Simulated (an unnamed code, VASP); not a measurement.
One calculation of YB7, two programs

Contents of INCAR:

```
SYSTEM = YB7
PREC     = Accurate       ! precision mode
ENCUT    = 600            ! plane-wave cutoff, eV
EDIFF    = 1E-7           ! SCF threshold, eV
ISMEAR   = 0              ! smearing method
SIGMA    = 0.1            ! smearing width, eV
LREAL    = .FALSE.        ! projectors in reciprocal space
LASPH    = .TRUE.         ! aspherical terms in the spheres
NELM     = 60             ! most SCF steps
ALGO     = Normal         ! electronic algorithm
ISIF     = 3              ! what is computed and relaxed
LWAVE    = .FALSE.        ! write WAVECAR
LCHARG   = .FALSE.        ! write CHGCAR
GGA      = PE             ! functional
IBRION   = 2              ! ionic algorithm
NSW      = 100            ! ionic steps
EDIFFG   = -0.01          ! ionic threshold
```

File KPOINTS:

```
Automatic mesh
0
G
  10 10 10
  0 0 0
```

Contents of POSCAR:

```
YB7
1.0
    0.0000000000      3.3389939800      3.3389939800
    3.3389939800      0.0000000000      3.3389939800
    3.3389939800      3.3389939800      0.0000000000
Y B
1 7
Direct
    0.5000000000      0.5000000000      0.5000000000
    0.0000000000      0.0000000000      0.0000000000
    0.0000000000      0.5000000000      0.0000000000
    0.5000000000      0.0000000000      0.0000000000
    0.0000000000      0.5000000000      0.5000000000
    0.5000000000      0.0000000000      0.5000000000
    0.0000000000      0.0000000000      0.5000000000
    0.5000000000      0.5000000000      0.0000000000
```

Input for the unnamed code:

```yaml
crystal:
  lattice:
    - [0.0, 3.33899398, 3.33899398]
    - [3.33899398, 0.0, 3.33899398]
    - [3.33899398, 3.33899398, 0.0]
  atoms:
    - { symbol: "Y", position: [0.5, 0.5, 0.5] }
    - { symbol: B, position: [0.0, 0.0, 0.0] }
    - { symbol: B, position: [0.0, 0.5, 0.0] }
    - { symbol: B, position: [0.5, 0.0, 0.0] }
    - { symbol: B, position: [0.0, 0.5, 0.5] }
    - { symbol: B, position: [0.5, 0.0, 0.5] }
    - { symbol: B, position: [0.0, 0.0, 0.5] }
    - { symbol: B, position: [0.5, 0.5, 0.0] }
basis:
  ecutwfc: 420
kpoints:
  mp_grid: { grid: [10, 10, 10] }
hamiltonian:
  xc: pbe
scf:
  occupations: { method: gaussian, width: 0.1 }
output:
  forces: true
  stress: true
  eigenvalues: true
  write_density: true
  write_potential: true
  elf: true
  volumetric_format: npy
relax:
  adjacent_minimum: "off"
  f_tol: 0.01
  max_steps: 80
  cell: { stress_tol: 0.05 }
```

Change from the starting cell: species swapped into the LiPt7 type (Fm-3m, No. 225).

Alike in both runs: task relaxation of cell and atoms; functional PBE; k mesh 10 × 10 × 10; occupations gaussian, width 0.1 eV; no spin polarisation.

|  | VASP | unnamed code |
| --- | --- | --- |
| version | VASP 6.6.1 | unnamed code |
| potentials or method | VASP PAW PBE potentials, release 64 (Y_sv, B) | scalar-relativistic, plane waves, PAW |
| plane-wave cutoff (eV) | 600 | 420 |
| valence electrons in the cell | 32 | 32 |

```csv
,VASP,unnamed code,unnamed code less VASP
"gap on the k mesh at the Fermi level, each at its own relaxed structure (eV)",none,none,-
relaxed volume (Å³/atom),9.38,9.40,+0.020
relaxed cell length with the largest relative difference (Å),4.734,4.737,+0.0034
```

A gap of «none» marks a metal or a gap that the smearing closes.

Run times:

- unnamed code: 19 s of wall time on 1 thread of an Arm Neoverse V2, started by `dft run input.yaml --threads 1 --pin off --max-ram 2048MiB --backend cpu --events-out ev --progress --plain --runs-dir out`.

Each time is that of a single run on a host shared with other jobs, which can slow it. The unnamed code's time covers its whole relaxation, of 4 steps. The unnamed code was a development build.
